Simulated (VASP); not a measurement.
Data:

```xyz
3
Lattice="0.0000 3.2200 3.2200 3.2200 0.0000 3.2200 3.2200 3.2200 0.0000" Properties=species:S:1:pos:R:3 pbc="T T T"
K      1.6100     1.6100     1.6100
K      4.8300     4.8300     4.8300
O      0.0000     0.0000     0.0000
```

All values below come from PBEsol GGA, VASP's PBE PAW potentials (set 64) (plane waves; VASP). Settings: 520 eV cut-off, 7×7×7 Γ-centred mesh, Gaussian smearing of 0.050 eV, potentials K_sv O.

Energy and stress use the plane-wave basis of the starting cell.

Problem. The ions, cell shape and volume are relaxed. Which structure does the run end with?

Solution. 
```xyz
3
Lattice="0.0000 3.1750 3.1750 3.1750 0.0000 3.1750 3.1750 3.1750 0.0000" Properties=species:S:1:pos:R:3 pbc="T T T"
K      1.5875     1.5875     1.5875
K      4.7624     4.7624     4.7624
O      0.0000     0.0000     0.0000
```
Space group Fm-3m (225), at a tolerance of 0.03 Å.

Problem. How do energy and volume change from the first to the last step?

Solution. The energy (σ→0) changes by -3.7 meV/atom and the volume by -4.1 %, in 3 ionic steps.

The compound is K2O in the antifluorite structure. This run relaxes it. Symmetry was kept, so distortions that lower it aren't found.
